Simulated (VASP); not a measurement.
VASP input:

**KPOINTS**
```
Automatic mesh
0
Gamma
7 7 7
0 0 0
```

### INCAR
```
SYSTEM = Ni3Si
PREC = Accurate
ENCUT = 400
EDIFF = 1E-6
NELM = 100
ALGO = Normal
LREAL = .FALSE.
LASPH = .TRUE.
ISMEAR = 1
SIGMA = 0.1
GGA = PE
LMAXMIX = 4
LWAVE = .FALSE.
LCHARG = .FALSE.
ISIF = 2
IBRION = 2
NSW = 40
EDIFFG = 0.01
```

POSCAR:
```
Ni3Si
1
    3.5100000000     0.0000000000     0.0000000000
    0.0000000000     3.5100000000     0.0000000000
    0.0000000000     0.0000000000     3.5100000000
Si Ni
1 3
Direct
  0.0341880342   0.0142450142   0.0000000000
  0.0000000000   0.5000000000   0.5000000000
  0.5000000000   0.0000000000   0.5000000000
  0.5000000000   0.5000000000   0.0000000000
```

POTCAR, in this order: Si Ni (PBE.64 set). Program: vasp_std.

Task: One choice in this input is risky. Which, and does it do harm here?

Result: The risk: EDIFFG is positive. Here it does no harm: the run (PBE GGA, plane waves, VASP's PBE PAW potentials (set 64)) converges to the same energy and pressure as with the safe setting.
### OSZICAR
```
...
DAV:   2    -0.236721601512E+02   -0.41445E-02   -0.58203E-02  4905   0.311E+00    0.259E-01
DAV:   3    -0.236723937407E+02   -0.23359E-03   -0.62881E-03  5969   0.264E+00    0.334E-01
DAV:   4    -0.236714351743E+02    0.95857E-03   -0.25897E-03  6073   0.181E+00    0.106E-01
DAV:   5    -0.236712793761E+02    0.15580E-03   -0.63963E-04  5459   0.458E-01    0.404E-02
DAV:   6    -0.236712806670E+02   -0.12909E-05   -0.11339E-04  5534   0.285E-01    0.402E-02
DAV:   7    -0.236712711725E+02    0.94945E-05   -0.38545E-05  5601   0.241E-01    0.188E-02
DAV:   8    -0.236712684823E+02    0.26902E-05   -0.10680E-05  5732   0.712E-02    0.584E-03
DAV:   9    -0.236712682202E+02    0.26206E-06   -0.12329E-06  2423   0.255E-02
   2 F= -.23671268E+02 E0= -.23672565E+02  d E =-.261148E-01
       N       E                     dE             d eps       ncg     rms          rms(c)
DAV:   1    -0.236753737979E+02   -0.41053E-02   -0.21435E+00  4270   0.994E+00    0.215E-01
DAV:   2    -0.236779187025E+02   -0.25449E-02   -0.35899E-02  4857   0.239E+00    0.187E-01
DAV:   3    -0.236781759268E+02   -0.25722E-03   -0.38347E-03  6067   0.208E+00    0.282E-01
DAV:   4    -0.236774854642E+02    0.69046E-03   -0.16272E-03  6183   0.148E+00    0.723E-02
DAV:   5    -0.236774217628E+02    0.63701E-04   -0.38638E-04  5373   0.326E-01    0.312E-02
DAV:   6    -0.236774235280E+02   -0.17652E-05   -0.73382E-05  5675   0.253E-01    0.363E-02
DAV:   7    -0.236774149200E+02    0.86080E-05   -0.28339E-05  5384   0.207E-01    0.137E-02
DAV:   8    -0.236774136779E+02    0.12421E-05   -0.76926E-06  5333   0.526E-02    0.537E-03
DAV:   9    -0.236774134637E+02    0.21413E-06   -0.94606E-07  2355   0.283E-02
   3 F= -.23677413E+02 E0= -.23678713E+02  d E =-.322601E-01
       N       E                     dE             d eps       ncg     rms          rms(c)
DAV:   1    -0.236851255508E+02   -0.77119E-02   -0.25513E+00  4200   0.108E+01    0.171E-01
DAV:   2    -0.236879309167E+02   -0.28054E-02   -0.31203E-02  4901   0.248E+00    0.218E-01
DAV:   3    -0.236877175037E+02    0.21341E-03   -0.19646E-03  5127   0.136E+00    0.129E-01
DAV:   4    -0.236875623214E+02    0.15518E-03   -0.56447E-04  5382   0.623E-01    0.806E-02
DAV:   5    -0.236874688824E+02    0.93439E-04   -0.31924E-04  6287   0.318E-01    0.323E-02
DAV:   6    -0.236874679715E+02    0.91094E-06   -0.73839E-05  5948   0.266E-01    0.366E-02
DAV:   7    -0.236874583712E+02    0.96002E-05   -0.32584E-05  5657   0.219E-01    0.104E-02
DAV:   8    -0.236874575168E+02    0.85441E-06   -0.52000E-06  4334   0.387E-02
   4 F= -.23687458E+02 E0= -.23688770E+02  d E =-.100441E-01
       N       E                     dE             d eps       ncg     rms          rms(c)
DAV:   1    -0.236882584291E+02   -0.80006E-03   -0.80916E-01  4200   0.605E+00    0.897E-02
DAV:   2    -0.236890713696E+02   -0.81294E-03   -0.91823E-03  4875   0.129E+00    0.933E-02
DAV:   3    -0.236890474036E+02    0.23966E-04   -0.45078E-04  5363   0.639E-01    0.755E-02
DAV:   4    -0.236889893071E+02    0.58097E-04   -0.17522E-04  5876   0.373E-01    0.387E-02
DAV:   5    -0.236889691038E+02    0.20203E-04   -0.83158E-05  6380   0.165E-01    0.137E-02
DAV:   6    -0.236889690750E+02    0.28774E-07   -0.15597E-05  5974   0.122E-01    0.169E-02
DAV:   7    -0.236889670520E+02    0.20231E-05   -0.71117E-06  4482   0.105E-01    0.584E-03
DAV:   8    -0.236889667340E+02    0.31796E-06   -0.12772E-06  2330   0.229E-02
   5 F= -.23688967E+02 E0= -.23690281E+02  d E =-.115533E-01
```

The compound is Ni3Si in the L1_2 structure. In the starting cell atoms are displaced from their ideal sites. The run is not spin-polarised, so no magnetic state was tried.
